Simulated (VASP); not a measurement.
CdSe (relaxed from the zinc blende structure, space group F-43m) is relaxed at rising pressure, each step from the one before. Symmetry mostly holds the structure type, and other phases were not tried. The mesh follows the cell, and a change of mesh leaves a small step in the series.

Given:

Space group F-43m (No. 216); a = 6.0945 Å, b = 6.0945 Å, c = 6.0945 Å, α = 90.00°, β = 90.00°, γ = 90.00°

```csv
atom,site,symmetry,x,y,z
Cd,4a,-43m,0.0000,0.0000,0.0000
Se,4d,-43m,0.7500,0.7500,0.7500
```
(The calculation used a cell of 2 atoms; values per cell refer to that cell.)

These are PBEsol GGA, VASP's PBE PAW potentials (set 64) (plane waves; VASP 6.6.1) values and carry that method's errors. Run with 500 eV cut-off, 8×8×8 Γ-centred mesh, Gaussian smearing of 0.050 eV, potentials Cd Se.

```tsv
P (GPa)	V (Å³/atom)	H − H(0) (eV/atom)	space group	gap on the mesh (eV)	k-mesh
0	28.30	0.000	F-43m	0.47	8×8×8
5	26.14	0.847	F-43m	0.63	8×8×8
10	24.65	1.638	F-43m	0.74	8×8×8
20	?	?	F-43m	0.90	8×8×8
30	21.17	4.469	F-43m	1.00	8×8×8
45	?	?	F-43m	1.11	9×9×9
```

Task: Complete the blanks.

Result: 
- 45, V (Å³/atom): 19.63
- 45, H − H(0) (eV/atom): 6.374
- 20, V (Å³/atom): 22.59
- 20, H − H(0) (eV/atom): 3.107

Pressures at which the relaxation failed are left out.

The structure was generated: CdSe was put into the zinc blende type (F-43m), which need not be its known phase.
